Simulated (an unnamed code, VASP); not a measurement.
# C ((10,0) C nanotube): VASP beside the unnamed code

One calculation is typed for both programs; each brings its own data sets. How far apart do they land? Of the first pair: The structure shown is the start of the unnamed-code relaxation below; VASP solves that cell, so the two are compared at the walk's first step.

Method: plane waves, with VASP 6.6.1 beside it; PBE, in the unnamed code.

### 1. Set-up

The cell holds 40 atoms: 40 C. Cell: a = 14.629 Å, b = 14.629 Å, c = 4.260 Å, α = 90.0°, β = 90.0°, γ = 90.0°. Vacuum lies along a and b. The structure's axis is c.

### 2. The unnamed code: relaxation, PBE

The unnamed code runs on its default PAW (the set named soft_2) files.

The two programs are compared at the cell with which this relaxation starts, whose forces are those of its first step.

File input.yaml:

```yaml
crystal:
  lattice:
    - [14.629, 0.0, 0.0]
    - [0.0, 14.629, 0.0]
    - [0.0, 0.0, 4.26]
  atoms:
    - { symbol: C, position: [0.232415066, 0.499995568, 0.0] }
    - { symbol: C, position: [0.283518394, 0.65727544, 0.0] }
    - { symbol: C, position: [0.283518394, 0.342715695, 0.0] }
    - { symbol: C, position: [0.417308645, 0.754479747, 0.0] }
    - { symbol: C, position: [0.417308645, 0.245511388, 0.0] }
    - { symbol: C, position: [0.58268249, 0.754479747, 0.0] }
    - { symbol: C, position: [0.58268249, 0.245511388, 0.0] }
    - { symbol: C, position: [0.716472741, 0.65727544, 0.0] }
    - { symbol: C, position: [0.716472741, 0.342715695, 0.0] }
    - { symbol: C, position: [0.767576069, 0.499995568, 0.0] }
    - { symbol: C, position: [0.232415066, 0.499995568, 0.333333333] }
    - { symbol: C, position: [0.283518394, 0.65727544, 0.333333333] }
    - { symbol: C, position: [0.283518394, 0.342715695, 0.333333333] }
    - { symbol: C, position: [0.417308645, 0.754479747, 0.333333333] }
    - { symbol: C, position: [0.417308645, 0.245511388, 0.333333333] }
    - { symbol: C, position: [0.58268249, 0.754479747, 0.333333333] }
    - { symbol: C, position: [0.58268249, 0.245511388, 0.333333333] }
    - { symbol: C, position: [0.716472741, 0.65727544, 0.333333333] }
    - { symbol: C, position: [0.716472741, 0.342715695, 0.333333333] }
    - { symbol: C, position: [0.767576069, 0.499995568, 0.333333333] }
    - { symbol: C, position: [0.245511388, 0.58268249, 0.5] }
    - { symbol: C, position: [0.245511388, 0.417308645, 0.5] }
    - { symbol: C, position: [0.342715695, 0.716472741, 0.5] }
    - { symbol: C, position: [0.342715695, 0.283518394, 0.5] }
    - { symbol: C, position: [0.499995568, 0.767576069, 0.5] }
    - { symbol: C, position: [0.499995568, 0.232415066, 0.5] }
    - { symbol: C, position: [0.65727544, 0.716472741, 0.5] }
    - { symbol: C, position: [0.65727544, 0.283518394, 0.5] }
    - { symbol: C, position: [0.754479747, 0.58268249, 0.5] }
    - { symbol: C, position: [0.754479747, 0.417308645, 0.5] }
    - { symbol: C, position: [0.245511388, 0.58268249, 0.833333333] }
    - { symbol: C, position: [0.245511388, 0.417308645, 0.833333333] }
    - { symbol: C, position: [0.342715695, 0.716472741, 0.833333333] }
    - { symbol: C, position: [0.342715695, 0.283518394, 0.833333333] }
    - { symbol: C, position: [0.499995568, 0.767576069, 0.833333333] }
    - { symbol: C, position: [0.499995568, 0.232415066, 0.833333333] }
    - { symbol: C, position: [0.65727544, 0.716472741, 0.833333333] }
    - { symbol: C, position: [0.65727544, 0.283518394, 0.833333333] }
    - { symbol: C, position: [0.754479747, 0.58268249, 0.833333333] }
    - { symbol: C, position: [0.754479747, 0.417308645, 0.833333333] }
kpoints:
  mp_grid: { grid: [1, 1, 19] }
scf:
  occupations: { method: fermi_dirac, width: 0.05 }
hamiltonian:
  xc: pbe
relax:
  cell: { fix: [a, b, alpha, beta, gamma] }
  max_steps: 45
  f_tol: 0.03
```

Command:

```
> dft run input.yaml --threads 4 --pin off --max-ram 16384MiB --backend cpu --events-out ev --progress --plain --runs-dir out
```

Numbers of over 12 decimals in the logs are rounded to 6 here.

Log:

```text
Engine: dft, aarch64-unknown-linux-gnu
Pseudopotentials: kind: paw
Pseudopotential: C, paw, valence charge 4, recommended cutoff 420 eV (normal), C.paw
Functional definition: PBE
  parameter kappa = 0.804
  parameter beta = 0.066725
  exchange = pbe_x(kappa = kappa, mu = beta*pi^2/3)
  correlation = pbe_c(beta = beta)
Crystal: 40 atoms, lattice volume = 911.673 Å³
Basis set: ecut = 420 eV, 17859 PW (Γ), exchange–correlation on 200×200×60 points (8 copies of the dense FFT grid, shifted against one another)
Bands: 120, of which v1, the nominal top of the filled ones, is band 80 counted from 1 (79 counted from 0)
Symmetry: 16 space group operations
Space group: P42/mmc (ITA 131), of the structure as read, at distance tolerance 9.7e-5 Å
k-points: 10 of 19
Non-local potential: C, projectors of the file, l = 0: 2, l = 1: 2, l = 2: 1
PAW form: soft (Blöchl's): semilocal exchange-correlation on the pseudo side does not see the compensation charge
PAW one-centre angular grid: C, 110 points (default); XC on 64 Gauss nodes
Initial density: superposition of atomic densities (neutral atoms: chi_scale 0, normalization atom), corrected by the library's trained network
Initial wavefunctions: pseudopotential atomic-orbital guess
Functional: x = pbe(κ = 0.804, μ = 0.219515), c = pbe(β = 0.066725)
SCF iter   1: F=—  HF=-10032.445977 eV  |F-HF|=—  |Δ(HF+E_count)|=         —  Δρ=2.64e-3  dr2=6.81e-2  ethr=1.77e-3  ⟨swp⟩=12.8  Hψ=8253  notcnv=0  defer=175
preconditioner: auto → Resta (q_TF=auto, 2.041 Å⁻¹)  ε∞=2.2  [insulator: Δε(μ)=0.907 eV  Ē_g=14.351 eV  σ=0.050 eV  W_gap=1.00  n_scr=142 (ndim 8)  ℏωp=15.6 eV  f_vac=0.583  D(μ)=0.00/eV (n_scr^D=0)  ε∞_Penn≈2.2  vacuum switching on, ρ_ref=1.5e-2 e/Å³]
SCF iter   2: F=—  HF=-10032.462216 eV  |F-HF|=—  |Δ(HF+E_count)|=   1.62e-2  Δρ=1.35e-3  dr2=1.08e-2  ethr=4.26e-5  ⟨swp⟩=2.1  Hψ=1868  notcnv=0  defer=272
SCF iter   3: F=—  HF=-10032.469378 eV  |F-HF|=—  |Δ(HF+E_count)|=   7.16e-3  Δρ=3.87e-4  dr2=1.04e-3  ethr=6.73e-6  ⟨swp⟩=2.4  Hψ=1345  notcnv=0  defer=272
SCF iter   4: F=—  HF=-10032.473013 eV  |F-HF|=—  |Δ(HF+E_count)|=   3.64e-3  Δρ=6.64e-5  dr2=2.82e-5  ethr=6.51e-7  ⟨swp⟩=2.7  Hψ=1741  notcnv=0  defer=272
SCF iter   5: F=—  HF=-10032.471975 eV  |F-HF|=—  |Δ(HF+E_count)|=   1.04e-3  Δρ=2.53e-5  dr2=1.02e-5  ethr=1.76e-8  ⟨swp⟩=2.0  Hψ=1789  notcnv=0  defer=279
SCF iter   6: F=—  HF=-10032.471972 eV  |F-HF|=—  |Δ(HF+E_count)|=   2.67e-6  Δρ=8.43e-6  dr2=5.72e-7  ethr=6.38e-9  ⟨swp⟩=2.0  Hψ=1488  notcnv=0  defer=279
SCF iter   7: F=-10032.471972 eV  HF=-10032.471972 eV  |F-HF|=1.27e-7  |Δ(HF+E_count)|=   2.94e-7  Δρ=2.28e-6  dr2=3.24e-8  ethr=6.25e-11  ⟨swp⟩=5.0  Hψ=4057  notcnv=0
SCF 1 converged in 7 iterations: F = -10032.471972 eV  dr2 = 3.24e-8
  greatest PAW one-centre occupation: 0.675 electrons in one spin orbital (limit 2), on the C atom at site 35 (counted from 0), in its partial waves of l = 0
relax step   1: F+E_penalty+E_count = -10032.47197201 eV  Δ(F+E_penalty+E_count) = +0.000e0 eV  max|allowed force component| = 2.160e-1 eV/Å  Δτ_max = 0.0000 Å  P = +2.199 GPa  Ω = 911.673 Å³  fix = [a, b, alpha, beta, gamma]  reactions: a +2.384, b +2.384 GPa  (7 SCF iters, dr2 threshold 1.00e-7 eV, accepted)
Crystal: 40 atoms, lattice volume = 913.088 Å³
Basis set: ecut = 420 eV, 17891 PW (Γ), exchange–correlation on 200×200×60 points (8 copies of the dense FFT grid, shifted against one another)
Initial density: handed on by an earlier stage of this run
Initial wavefunctions: those handed on with the density
iter 1 solved again at ethr=2.63e-4 eV; its pass at ethr=3.10e-3 eV (dr2=4.22e-1 eV) is discarded
SCF iter   1: F=—  HF=-10032.739203 eV  |F-HF|=—  |Δ(HF+E_count)|=         —  Δρ=7.23e-3  dr2=4.14e-1  ethr=2.63e-4  ⟨swp⟩=6.4  Hψ=5363  notcnv=0  defer=6
preconditioner: auto → Resta (q_TF=auto, 2.041 Å⁻¹)  ε∞=2.2  [insulator: Δε(μ)=0.817 eV  Ē_g=14.155 eV  σ=0.050 eV  W_gap=1.00  n_scr=142 (ndim 8)  ℏωp=15.5 eV  f_vac=0.581  D(μ)=0.00/eV (n_scr^D=0)  ε∞_Penn≈2.2  vacuum switching on, ρ_ref=1.5e-2 e/Å³]
SCF iter   2: F=—  HF=-10032.624102 eV  |F-HF|=—  |Δ(HF+E_count)|=   1.15e-1  Δρ=2.73e-3  dr2=2.99e-2  ethr=2.59e-4  ⟨swp⟩=4.3  Hψ=2289  notcnv=0  defer=18
SCF iter   3: F=—  HF=-10032.617962 eV  |F-HF|=—  |Δ(HF+E_count)|=   6.14e-3  Δρ=9.13e-4  dr2=4.25e-3  ethr=1.87e-5  ⟨swp⟩=2.5  Hψ=1701  notcnv=0  defer=19
SCF iter   4: F=—  HF=-10032.617118 eV  |F-HF|=—  |Δ(HF+E_count)|=   8.45e-4  Δρ=5.89e-5  dr2=2.74e-5  ethr=2.66e-6  ⟨swp⟩=2.2  Hψ=1619  notcnv=0  defer=20
SCF iter   5: F=—  HF=-10032.616434 eV  |F-HF|=—  |Δ(HF+E_count)|=   6.83e-4  Δρ=9.44e-6  dr2=7.36e-7  ethr=2.50e-9  ⟨swp⟩=5.0  Hψ=4261  notcnv=0
SCF iter   6: F=-10032.616434 eV  HF=-10032.616434 eV  |F-HF|=1.66e-7  |Δ(HF+E_count)|=   3.40e-9  Δρ=3.92e-6  dr2=2.00e-7  ethr=4.60e-10  ⟨swp⟩=2.0  Hψ=3752  notcnv=0
SCF 2 converged in 6 iterations: F = -10032.616434 eV  dr2 = 2.00e-7
[...]
eigensolver tolerance schedule: the retry pair's looser diagonalisation over-reported the residual by 3157.36 of it (diagonalisation noise at 0.76 of the residual, at the tolerance the schedule requests for it); recorded, not acted on — ethr = c·dr2/N_el stays at c = 1.0e-1
[...]
relax step   5: F+E_penalty+E_count = -10032.63666061 eV  Δ(F+E_penalty+E_count) = -3.014e-3 eV  max|allowed force component| = 9.809e-4 eV/Å  Δτ_max = 0.0000 Å  P = -0.002 GPa  Ω = 914.321 Å³  fix = [a, b, alpha, beta, gamma]  reactions: a -0.001, b -0.001 GPa  stress off target by 4.36e-3 GPa on what of the cell is left free  SCF on the basis re-selected at this cell (its energy is not comparable with the rows above)  (5 SCF iters)
basis re-selected at this cell: Δ(F+E_penalty+E_count) = -3.014e-3 eV, ΔP = +0.007 GPa vs the last step (what re-selecting the basis moved, of the pressure what is left beyond the Pulay correction that the steps carried, after the strain that the cell walked since its last selection, with what the two solves' SCF thresholds leave and, on support functions, any second-order correction that the steps lacked; it is no m [...]
SCF converged after 5 iterations
Free energy (F): -10032.636661 eV
Harris-Foulkes:  -10032.636661 eV  (|F-HF|=3.53e-9)
Internal energy: -10032.636569 eV  (E = F + TS)
E sigma→0 (E₀):  -10032.636615 eV
Entropy (-TS):   -0.000092 eV (-0.002 meV/atom)
Fermi energy:    0.097168 eV
--- Per-component energies (eV) ---
  E_band       = -1453.597899
  E_kinetic    = 3628.922767
  E_local      = -31920.110480  (includes V_loc(G=0)·N_el)
  E_nonlocal   = 1090.455710
  E_hartree    = 14195.274555
  E_xc         = -1916.452526
  E_vxc        = -2372.345005  (∫ρ·V_xc dr)
  E_paw        = -3972.895118  (= ΣΔE_a)
  E_vpaw       = -271.070497  (= ΣTr[D̂ρ^β])
  E_aug_tail   = 0.000299  (compensation charges beyond the density's cutoff)
  E_ewald      = 8862.168225
  E_smearing   = -0.000092  (= −TS)
  E_closure    = 0.000000  (closes the sum)
  Σ components = -10032.636661   (vs F -10032.636661, Δ=0.00e0)
--- Forces (eV/Å), atoms counted from 1 ---
  atom   1  C     -0.00006862     0.00000000    -0.00082627
  atom   2  C      0.00001869     0.00016388    -0.00089809
  atom   3  C      0.00001869    -0.00016388    -0.00089809
  atom   4  C     -0.00005911     0.00003666    -0.00098086
  atom   5  C     -0.00005911    -0.00003666    -0.00098086
  atom   6  C      0.00005911     0.00003666    -0.00098086
  atom   7  C      0.00005911    -0.00003666    -0.00098086
  atom   8  C     -0.00001869     0.00016388    -0.00089809
  atom   9  C     -0.00001869    -0.00016388    -0.00089809
  atom  10  C      0.00006862    -0.00000000    -0.00082627
  atom  11  C     -0.00006862     0.00000000     0.00082627
  atom  12  C      0.00001869     0.00016388     0.00089809
  atom  13  C      0.00001869    -0.00016388     0.00089809
  atom  14  C     -0.00005911     0.00003666     0.00098086
  atom  15  C     -0.00005911    -0.00003666     0.00098086
  atom  16  C      0.00005911     0.00003666     0.00098086
  atom  17  C      0.00005911    -0.00003666     0.00098086
  atom  18  C     -0.00001869     0.00016388     0.00089809
  atom  19  C     -0.00001869    -0.00016388     0.00089809
  atom  20  C      0.00006862    -0.00000000     0.00082627
  atom  21  C     -0.00003666     0.00005911    -0.00098086
  atom  22  C     -0.00003666    -0.00005911    -0.00098086
  atom  23  C     -0.00016388    -0.00001869    -0.00089809
  atom  24  C     -0.00016388     0.00001869    -0.00089809
[...]
atom  33  C     -0.00016388    -0.00001869     0.00089809
  atom  34  C     -0.00016388     0.00001869     0.00089809
  atom  35  C      0.00000000     0.00006862     0.00082627
  atom  36  C      0.00000000    -0.00006862     0.00082627
  atom  37  C      0.00016388    -0.00001869     0.00089809
  atom  38  C      0.00016388     0.00001869     0.00089809
  atom  39  C      0.00003666     0.00005911     0.00098086
  atom  40  C      0.00003666    -0.00005911     0.00098086
  max |Σ_I F_I| component: 1.52e-18 eV/Å
--- Stress (GPa, compression-positive) ---
       -0.000523       0.000000       0.000000
        0.000000      -0.000523       0.000000
        0.000000       0.000000      -0.004358
  P = ⅓ Tr σ = -0.0018 GPa (-0.018 kbar)
--- Relaxed structure (4 steps of the walk, 4 accepted, 1 SCFs on fresh bases) ---
  F+E_penalty+E_count = -10032.63666061 eV   max|allowed force component| = 9.809e-4 eV/Å   (the final SCF, on the basis selected at the relaxed cell)
  cell:  # Å, volume = 914.3207 Å³
    - [14.629, 0.0, 0.0]
    - [0.0, 14.629, 0.0]
    - [0.0, 0.0, 4.272374]
  atoms:
    - { symbol: C, position: [0.229515, 0.5, 0.000245592] }
    - { symbol: C, position: [0.281175, 0.658985, 0.000246588] }
    - { symbol: C, position: [0.281175, 0.341015, 0.000246588] }
    - { symbol: C, position: [0.416416, 0.757246, 0.000248994] }
    - { symbol: C, position: [0.416416, 0.242754, 0.000248994] }
    - { symbol: C, position: [0.583584, 0.757246, 0.000248994] }
    - { symbol: C, position: [0.583584, 0.242754, 0.000248994] }
    - { symbol: C, position: [0.718825, 0.658985, 0.000246588] }
    - { symbol: C, position: [0.718825, 0.341015, 0.000246588] }
    - { symbol: C, position: [0.770485, 0.5, 0.000245592] }
    - { symbol: C, position: [0.229515, 0.5, 0.333088] }
    - { symbol: C, position: [0.281175, 0.658985, 0.333087] }
    - { symbol: C, position: [0.281175, 0.341015, 0.333087] }
    - { symbol: C, position: [0.416416, 0.757246, 0.333084] }
    - { symbol: C, position: [0.416416, 0.242754, 0.333084] }
    - { symbol: C, position: [0.583584, 0.757246, 0.333084] }
    - { symbol: C, position: [0.583584, 0.242754, 0.333084] }
    - { symbol: C, position: [0.718825, 0.658985, 0.333087] }
    - { symbol: C, position: [0.718825, 0.341015, 0.333087] }
    - { symbol: C, position: [0.770485, 0.5, 0.333088] }
    - { symbol: C, position: [0.242754, 0.583584, 0.500249] }
    - { symbol: C, position: [0.242754, 0.416416, 0.500249] }
    - { symbol: C, position: [0.341015, 0.718825, 0.500247] }
    - { symbol: C, position: [0.341015, 0.281175, 0.500247] }
[...]
- { symbol: C, position: [0.341015, 0.718825, 0.833087] }
    - { symbol: C, position: [0.341015, 0.281175, 0.833087] }
    - { symbol: C, position: [0.5, 0.770485, 0.833088] }
    - { symbol: C, position: [0.5, 0.229515, 0.833088] }
    - { symbol: C, position: [0.658985, 0.718825, 0.833087] }
    - { symbol: C, position: [0.658985, 0.281175, 0.833087] }
    - { symbol: C, position: [0.757246, 0.583584, 0.833084] }
    - { symbol: C, position: [0.757246, 0.416416, 0.833084] }
```

It took 94 s on 4 threads of Arm Neoverse V2, shared host; peak memory 3 GiB.

Reading the cycles: dr2 is the Hartree energy of the density residual (eV), the measure of convergence; HF is the Harris–Foulkes estimate of the energy, which meets the free energy F at convergence.

### 3. VASP: single point, PBE, start cell, pair 1

The same cell, functional, mesh and smearing now go to VASP, with its own data sets.

Lines of VASP's logs that name or quote its potential files are left out.

File INCAR:

```
SYSTEM = C
PREC = Accurate
ENCUT = 520
EDIFF = 1E-06
NELM = 120
ISMEAR = -1
SIGMA = 0.05
LREAL = Auto
ALGO = Normal
GGA = PE
NBANDS = 108
LORBIT = 11
LWAVE = .FALSE.
LCHARG = .FALSE.
ISIF = 2
LASPH = .TRUE.
GGA_COMPAT = .FALSE.
EFERMI = MIDGAP
KPAR = 4
```

File POSCAR:

```
C
1.0
   14.6290000000      0.0000000000      0.0000000000
    0.0000000000     14.6290000000      0.0000000000
    0.0000000000      0.0000000000      4.2600000000
C
40
Direct
    0.2324195092      0.5000000000      0.0000000000
    0.2835227972      0.6572798551      0.0000000000
    0.2835227972      0.3427201449      0.0000000000
    0.4173130768      0.7544841753      0.0000000000
    0.4173130768      0.2455158247      0.0000000000
    0.5826869232      0.7544841753      0.0000000000
    0.5826869232      0.2455158247      0.0000000000
    0.7164772028      0.6572798551      0.0000000000
    0.7164772028      0.3427201449      0.0000000000
    0.7675804908      0.5000000000      0.0000000000
    0.2324195092      0.5000000000      0.3333333333
    0.2835227972      0.6572798551      0.3333333333
    0.2835227972      0.3427201449      0.3333333333
    0.4173130768      0.7544841753      0.3333333333
    0.4173130768      0.2455158247      0.3333333333
    0.5826869232      0.7544841753      0.3333333333
    0.5826869232      0.2455158247      0.3333333333
    0.7164772028      0.6572798551      0.3333333333
    0.7164772028      0.3427201449      0.3333333333
    0.7675804908      0.5000000000      0.3333333333
    0.2455158247      0.5826869232      0.5000000000
    0.2455158247      0.4173130768      0.5000000000
    0.3427201449      0.7164772028      0.5000000000
    0.3427201449      0.2835227972      0.5000000000
    0.5000000000      0.7675804908      0.5000000000
    0.5000000000      0.2324195092      0.5000000000
    0.6572798551      0.7164772028      0.5000000000
    0.6572798551      0.2835227972      0.5000000000
    0.7544841753      0.5826869232      0.5000000000
    0.7544841753      0.4173130768      0.5000000000
    0.2455158247      0.5826869232      0.8333333333
    0.2455158247      0.4173130768      0.8333333333
    0.3427201449      0.7164772028      0.8333333333
    0.3427201449      0.2835227972      0.8333333333
    0.5000000000      0.7675804908      0.8333333333
    0.5000000000      0.2324195092      0.8333333333
    0.6572798551      0.7164772028      0.8333333333
    0.6572798551      0.2835227972      0.8333333333
    0.7544841753      0.5826869232      0.8333333333
    0.7544841753      0.4173130768      0.8333333333
```

File KPOINTS:

```
Automatic mesh
0
Gamma
1 1 19
0 0 0
```

Potentials, in the order of the species: C (PBE family, release 64).

Command:

```
> mpirun -np 4 vasp_std
```

Log:

```text
[banner, memory and clock lines left out]
running    4 mpi-ranks, on    1 nodes
[...]
LDA part: xc-table for (Slater+PW92), standard interpolation
 POSCAR, INCAR and KPOINTS ok, starting setup
[...]
entering main loop
       N       E                     dE             d eps       ncg     rms          rms(c)
DAV:   1     0.124739638258E+04    0.12474E+04   -0.68763E+04  2208   0.122E+03
DAV:   2    -0.204731688063E+03   -0.14521E+04   -0.13901E+04  3044   0.296E+02
DAV:   3    -0.384757798669E+03   -0.18003E+03   -0.17857E+03  2624   0.106E+02
DAV:   4    -0.390137252030E+03   -0.53795E+01   -0.53572E+01  2704   0.218E+01
[...]
DAV:  17    -0.363784455069E+03   -0.75007E-04   -0.69893E-06  2072   0.493E-03    0.231E-03
DAV:  18    -0.363784502167E+03   -0.47099E-04   -0.93868E-06  1832   0.491E-03    0.172E-03
DAV:  19    -0.363784502426E+03   -0.25868E-06   -0.31611E-07  1772   0.168E-03
   1 F= -.36378450E+03 E0= -.36378449E+03  d E =-.241250E-04
```

OUTCAR, selected parts (step 3):

```text
  Total       14.4048407     14.4048407     11.8557593     -0.0000000      0.0000000      0.0000000
  in kB       25.3151300     25.3151300     20.8353633     -0.0000000      0.0000000      0.0000000
  external PRESSURE =      23.8218744 kB  Pullay stress =       0.0000000 kB

 POSITION                                       TOTAL-FORCE (eV/Angst)
 -----------------------------------------------------------------------------------
      3.40007      7.31450      0.00000        -0.185832     -0.000000      0.222014
      4.14766      9.61535      0.00000        -0.152867      0.108122      0.219080
      4.14766      5.01365      0.00000        -0.152867     -0.108122      0.219080
      6.10487     11.03735      0.00000        -0.060783      0.176887      0.221691
      6.10487      3.59165      0.00000        -0.060783     -0.176887      0.221691
      8.52413     11.03735      0.00000         0.060783      0.176887      0.221691
      8.52413      3.59165      0.00000         0.060783     -0.176887      0.221691
     10.48134      9.61535      0.00000         0.152867      0.108122      0.219080
     10.48134      5.01365      0.00000         0.152867     -0.108122      0.219080
     11.22893      7.31450      0.00000         0.185832     -0.000000      0.222014
      3.40007      7.31450      1.42000        -0.185832     -0.000000     -0.222014
      4.14766      9.61535      1.42000        -0.152867      0.108122     -0.219080
      4.14766      5.01365      1.42000        -0.152867     -0.108122     -0.219080
      6.10487     11.03735      1.42000        -0.060783      0.176887     -0.221691
[...]
-----------------------------------------------------------------------------------
    total drift:                                0.000000     -0.000000      0.000158

  FREE ENERGIE OF THE ION-ELECTRON SYSTEM (eV)
  ---------------------------------------------------
  free  energy   TOTEN  =      -363.7845024260 eV

  energy  without entropy=     -363.7844783010  energy(sigma->0) =     -363.78449036

[... 3 further parts left out ...]
[key lines of the parts left out:]
E-fermi :  -0.7521
```

(Part 1 of 2 ends here.)

[Lines on the potential files, build, host, timing and source positions are cut from VASP's logs without a mark.]

[Logs are printed without paths, hosts, clocks, repeated set-up lines and the standing remarks that a program may print on its own settings, such as how far it seeks lower states.]

[Hosts, paths, dates, database ids (printed as entryN), source tags and the programs' standing remarks are cut or masked in the printed files.]

[VASP runs that did not converge can be left out without a line of their own.]
